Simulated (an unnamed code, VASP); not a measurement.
## LiF (Fm-3m) in two plane-wave programs

Wanted: the spread between two codes on one cell, functional and k mesh. The two relaxations start from unlike cells of this crystal (the structure described is the unnamed code's start), so only their ends are compared.

Method: plane waves, with VASP 6.6.1 beside it; PBE, in the unnamed code.

The structure was built from a prototype and need not be the compound's stable phase.

## 1. Starting point

The structure is cubic, space group Fm-3m (No. 225). Conventional cell: a = 4.008 Å, b = 4.008 Å, c = 4.008 Å, α = 90.00°, β = 90.00°, γ = 90.00°. Nearest to Li lie 6 F at 2.00 Å. Nearest to F lie 6 Li at 2.00 Å. Farther neighbours and most contacts between anions are not listed.

## 2. VASP: relaxation of cell and atoms, PBE

The relaxed volume is the usual yardstick between codes: in a stiff, nearly cubic crystal its relative difference is about their pressure difference at one cell divided by the bulk modulus.

Lines of VASP's logs that name or quote its potential files are left out.

INCAR reads:

```
SYSTEM = LiF
PREC = Accurate
ENCUT = 750
EDIFF = 1E-07
NELM = 120
ISMEAR = 0
SIGMA = 0.01
LREAL = .FALSE.
ALGO = Normal
GGA = PE
NBANDS = 11
LORBIT = 11
LWAVE = .FALSE.
LCHARG = .FALSE.
ISIF = 3
IBRION = 2
NSW = 80
EDIFFG = -0.005
LASPH = .TRUE.
GGA_COMPAT = .FALSE.
NELMIN = 4
EFERMI = MIDGAP
```

POSCAR reads:

```
LiF
1.0
    0.0000000000      2.0259542882      2.0259542882
    2.0259542882      0.0000000000      2.0259542882
    2.0259542882      2.0259542882      0.0000000000
Li F
1 1
Direct
    0.0000000000      0.0000000000      0.0000000000
    0.5000000000      0.5000000000      0.5000000000
```

KPOINTS reads:

```
Automatic mesh
0
Gamma
12 12 12
0 0 0
```

Potentials, in the order of the species: Li_sv and F (PBE family, release 64).

On the command line:

```bash
$ mpirun -np 1 vasp_std
```

Numbers of over 12 decimals in the logs are rounded to 6 here.

The log of the run:

```text
[banner, memory and clock lines left out]
running    1 mpi-ranks, on    1 nodes
 distrk:  each k-point on    1 cores,    1 groups
 distr:  one band on    1 cores,    1 groups

 POSCAR found type information on POSCAR LiF
 POSCAR found :  2 types and       2 ions
 LDA part: xc-table for (Slater+PW92), standard interpolation
 POSCAR, INCAR and KPOINTS ok, starting setup
 FFT: planning ... GRIDC
 FFT: planning ... GRID_SOFT
 FFT: planning ... GRID
 WAVECAR not read
 entering main loop
       N       E                     dE             d eps       ncg     rms          rms(c)
DAV:   1     0.447733429738E+02    0.44773E+02   -0.67006E+03  1640   0.121E+03
DAV:   2    -0.856518811683E+01   -0.53339E+02   -0.52225E+02  1850   0.234E+02
DAV:   3    -0.101344585288E+02   -0.15693E+01   -0.15633E+01  1999   0.359E+01
DAV:   4    -0.101536206417E+02   -0.19162E-01   -0.19160E-01  1963   0.447E+00
DAV:   5    -0.101538533083E+02   -0.23267E-03   -0.23266E-03  2092   0.343E-01    0.453E+00
DAV:   6    -0.963548494017E+01    0.51837E+00   -0.26071E+00  1797   0.107E+01    0.143E+00
DAV:   7    -0.963869401954E+01   -0.32091E-02   -0.19360E-02  2131   0.135E+00    0.875E-01
DAV:   8    -0.964474061247E+01   -0.60466E-02   -0.16421E-02  2088   0.151E+00    0.117E-01
DAV:   9    -0.964477194839E+01   -0.31336E-04   -0.10072E-03  1950   0.317E-01    0.460E-02
DAV:  10    -0.964487933534E+01   -0.10739E-03   -0.15747E-04  1790   0.108E-01    0.166E-02
DAV:  11    -0.964487792868E+01    0.14067E-05   -0.75125E-06  2142   0.280E-02    0.192E-03
DAV:  12    -0.964487806353E+01   -0.13485E-06   -0.47915E-07  1856   0.690E-03    0.872E-04
DAV:  13    -0.964487803315E+01    0.30380E-07   -0.55782E-08  1472   0.227E-03
   1 F= -.96448780E+01 E0= -.96448780E+01  d E =-.964488E+01
 curvature:   0.00 expect dE= 0.000E+00 dE for cont linesearch  0.000E+00
 trial: gam= 0.00000 g(F)=  0.680E-59 g(S)=  0.101E-04 ort = 0.000E+00 (trialstep = 0.100E+01)
 search vector abs. value=  0.101E-04
 bond charge predicted
       N       E                     dE             d eps       ncg     rms          rms(c)
DAV:   1    -0.964495239694E+01   -0.74333E-04   -0.12467E-03  1716   0.309E-01    0.670E-02
DAV:   2    -0.964488771033E+01    0.64687E-04   -0.34511E-04  1779   0.130E-01    0.126E-02
DAV:   3    -0.964488682580E+01    0.88452E-06   -0.23054E-06  1990   0.157E-02    0.712E-03
DAV:   4    -0.964488625979E+01    0.56601E-06   -0.72195E-07  2393   0.755E-03    0.498E-04
DAV:   5    -0.964488622446E+01    0.35335E-07   -0.26615E-08  1181   0.165E-03
   2 F= -.96448862E+01 E0= -.96448862E+01  d E =-.819131E-05
 trial-energy change:   -0.000008  1 .order   -0.000008   -0.000010   -0.000005
 step:   1.6044(harm=  2.1411)  dis= 0.00000  next Energy=    -9.644888 (dE=-0.992E-05)
 reached required accuracy - stopping structural energy minimisation
```

Hardware: 1 MPI rank of AMD EPYC 7B13 (Zen 3), shared host.

OUTCAR, selected parts (step 2):

```text
ion  position               nearest neighbor table
   1  0.000  0.000  0.000-   2 2.03   2 2.03   2 2.03   2 2.03   2 2.03   2 2.03
   2  0.500  0.500  0.500-   1 2.03   1 2.03   1 2.03   1 2.03   1 2.03   1 2.03

  LATTYP: Found a face centered cubic cell.
 ALAT       =     4.0519085764

 Subroutine GETGRP returns: Found 48 space group operations
 (whereof 48 operations were pure point group operations)

The static configuration has the point symmetry O_h .

 Found     72 irreducible k-points:

   k-points           NKPTS =     72   k-points in BZ     NKDIM =     72   number of bands    NBANDS=     11

   dimension x,y,z NGX =    28 NGY =   28 NGZ =   28
   dimension x,y,z NGXF=    56 NGYF=   56 NGZF=   56

   ENCUT  =  750.0 eV  55.12 Ry    7.42 a.u.   6.40  6.40  6.40*2*pi/ulx,y,z

   NELECT =      10.0000    total number of electrons

 k-points in reciprocal lattice and weights: Automatic mesh
   0.00000000  0.00000000  0.00000000       0.001
   0.08333333  0.00000000  0.00000000       0.005
   0.16666667  0.00000000  0.00000000       0.005
   0.25000000  0.00000000  0.00000000       0.005
   0.33333333  0.00000000  0.00000000       0.005
   0.41666667  0.00000000  0.00000000       0.005
   0.50000000  0.00000000  0.00000000       0.002
   0.08333333  0.08333333  0.00000000       0.003
   0.16666667  0.08333333  0.00000000       0.014
[...]
-0.33333333  0.50000000  0.16666667       0.007
  -0.25000000  0.50000000  0.25000000       0.003

 average (electrostatic) potential at core
       1 -61.1203       2 -76.8748

 E-fermi :   3.3176

 k-point     1 :       0.0000    0.0000    0.0000
  band No.  band energies     occupation
      1     -42.0877      2.00000
      2     -21.0614      2.00000
      3      -1.1400      2.00000
      4      -1.1400      2.00000
      5      -1.1400      2.00000
      6       7.7752      0.00000
      7      22.5869      0.00000
      8      22.5869      0.00000
      9      22.5869      0.00000
     10      23.0065      0.00000
    ...

 k-point     2 :       0.0833    0.0000    0.0000
  band No.  band energies     occupation
      1     -42.0841      2.00000
      2     -21.0352      2.00000
      3      -1.3402      2.00000
      4      -1.1559      2.00000
      5      -1.1559      2.00000
      6       7.9822      0.00000
      7      20.4447      0.00000
      8      21.6143      0.00000
      9      21.6143      0.00000
     10      23.8292      0.00000
    ...

 k-point     3 :       0.1667    0.0000    0.0000
  band No.  band energies     occupation
      1     -42.0743      2.00000
      2     -20.9617      2.00000
      3      -1.8502      2.00000
      4      -1.1982      2.00000
      5      -1.1982      2.00000
      6       8.4923      0.00000
      7      18.2351      0.00000
      8      20.3760      0.00000
      9      20.3760      0.00000
     10      24.6329      0.00000
    ...

  Total        0.0063020      0.0063020      0.0063020      0.0000000     -0.0000000      0.0000000
  in kB        0.6065941      0.6065941      0.6065941      0.0000000     -0.0000000      0.0000000
  external PRESSURE =       0.6065941 kB  Pullay stress =       0.0000000 kB

  energy-cutoff  :      750.00
  volume of cell :       16.65
      direct lattice vectors                 reciprocal lattice vectors
     0.000000000  2.026532152  2.026532152    -0.246726902  0.246726902  0.246726902
     2.026532152  0.000000000  2.026532152     0.246726902 -0.246726902  0.246726902
     2.026532152  2.026532152 -0.000000000     0.246726902  0.246726902 -0.246726902

 POSITION                                       TOTAL-FORCE (eV/Angst)
 -----------------------------------------------------------------------------------
      2.02653      2.02653      4.05306         0.000000      0.000000      0.000000
      2.02653      2.02653      2.02653        -0.000000     -0.000000     -0.000000
 -----------------------------------------------------------------------------------
    total drift:                                0.000000      0.000000      0.000000

  FREE ENERGIE OF THE ION-ELECTRON SYSTEM (eV)
  ---------------------------------------------------
  free  energy   TOTEN  =        -9.6448862245 eV

  energy  without entropy=       -9.6448862245  energy(sigma->0) =       -9.64488622

 reached required accuracy - stopping structural energy minimisation

 total charge
# of ion       s       p       d       tot
------------------------------------------
    1        2.016   0.046   0.000   2.062
    2        1.724   4.411   0.000   6.135
--------------------------------------------------
tot          3.740   4.457   0.000   8.197

[... 3 further parts left out ...]
```

## 3. The unnamed code: relaxation of cell and atoms, PBE

The unnamed code runs on its default PAW (the set named soft_2) files.

Its own start cell and the same functional and mesh now go to the unnamed code.

input.yaml reads:

```yaml
crystal:
  lattice:
    - [0.0, 2.0037962, 2.0037962]
    - [2.0037962, 0.0, 2.0037962]
    - [2.0037962, 2.0037962, 0.0]
  atoms:
    - { symbol: Li, position: [0.0, 0.0, 0.0] }
    - { symbol: F, position: [0.5, 0.5, 0.5] }
basis:
  ecutwfc: 420
  xc_grid: 2
hamiltonian:
  xc: pbe
kpoints:
  mp_grid: { grid: [12, 12, 12] }
scf:
  occupations: { method: fixed }
  max_iter: 100
relax:
  f_tol: 0.005
  max_steps: 60
  cell: {}
output:
  forces: true
  stress: true
checkpoint:
  write: "../cell.run"
  compress: false
  write_wavefunctions: false
  write_every: 100000
```

On the command line:

```bash
$ dft run input.yaml --threads 12 --pin off --max-ram 56524MiB --backend cuda --events-out ev --progress --plain --runs-dir out
```

The log of the run:

```text
Engine: dft, aarch64-unknown-linux-gnu
[...]
Pseudopotential: Li, paw, valence charge 3, recommended cutoff 420 eV (normal), Li.paw
Pseudopotential: F, paw, valence charge 7, recommended cutoff 420 eV (normal), F.paw
Functional definition: PBE
[...]
Crystal: 2 atoms, lattice volume = 16.091 Å³
Basis set: ecut = 420 eV, 331 PW (Γ), exchange–correlation on 40×40×40 points (8 copies of the dense FFT grid, shifted against one another)
Bands: 9, of which v1, the nominal top of the filled ones, is band 5 counted from 1 (4 counted from 0)
[...]
Space group: Fm-3m (ITA 225), of the structure as read, at distance tolerance 2.5e-5 Å
k-points: 72 of 1728
[...]
Functional: x = pbe(κ = 0.804, μ = 0.219515), c = pbe(β = 0.066725)
SCF iter   1: F=—  HF=-1016.163194 eV  |F-HF|=—  |Δ(HF+E_count)|=         —  Δρ=5.57e-4  dr2=1.42e-5  ethr=1.77e-3  ⟨swp⟩=4.0  Hψ=3877  notcnv=0  defer=107
[...]
SCF 8 converged in 5 iterations: F = -1016.170794 eV  dr2 = 3.28e-12
relax step   8: F+E_penalty+E_count = -1016.17079402 eV  Δ(F+E_penalty+E_count) = -4.769e-4 eV  max|allowed force component| = 6.048e-30 eV/Å  Δτ_max = 0.0000 Å  P = +0.027 GPa  Ω = 16.824 Å³  stress  [...]
basis re-selected at this cell: Δ(F+E_penalty+E_count) = -4.769e-4 eV, ΔP = +0.024 GPa vs the last step (what re-selecting the basis moved, of the pressure what is left beyond the Pulay correction tha [...]
SCF converged after 5 iterations
Free energy (F): -1016.170794 eV
[...]
Fermi energy:    0.766562 eV
--- Per-component energies (eV) ---
[...]
--- Forces (eV/Å), atoms counted from 1 ---
[...]
--- Stress (GPa, compression-positive) ---
        0.026814      -0.000000      -0.000000
       -0.000000       0.026814      -0.000000
       -0.000000      -0.000000       0.026814
  P = ⅓ Tr σ = 0.0268 GPa (0.268 kbar)
--- Band table (eV; the first three rows and the last of 72) ---
[...]
--- Relaxed structure (6 steps of the walk, 6 accepted, 2 SCFs on fresh bases) ---
[...]
```

Run time: 3.1 s. Hardware: 1 × NVIDIA GB200 with 12 threads of Arm Neoverse V2, shared host; peak memory 1.1 GiB.

## 4. Differences

Known differences besides the potentials themselves: fixed occupations in the unnamed code, narrow Gaussian smearing in VASP; the cutoff is 420 eV in the unnamed code and 750 eV in VASP; the unnamed code adds a Pulay correction to the stress that steers its cell, VASP none. Total energies have different zeros and are not compared.

Both answers:

```
                                         quantity  unnamed  VASP  difference
                                      volume (Å³)   16.82  16.65     +1.07 %
edge a after relaxation, in the typed setting (Å)   2.876  2.866     +0.36 %
```

## 5. Summary of results

```json
{
  "difference in volume (relaxation of cell and atoms, PBE)": "1.1 %"
}
```

In words: The difference in volume is 1.1 % (relaxation of cell and atoms, PBE), within the 1.2 % picked in this series as the mark of a large difference, as far as the stopping tolerances let one tell. Such differences can come from data sets, numerical settings and the points named under the comparisons, not from the functional's error against experiment.

[Lines on the potential files, build, host, timing and source positions are cut from VASP's logs without a mark.]

[Logs are printed without paths, hosts, clocks, repeated set-up lines and the standing remarks that a program may print on its own settings, such as how far it seeks lower states.]

[Hosts, paths, dates, database ids (printed as entryN), source tags and the programs' standing remarks are cut or masked in the printed files.]

[VASP runs that did not converge can be left out without a line of their own.]
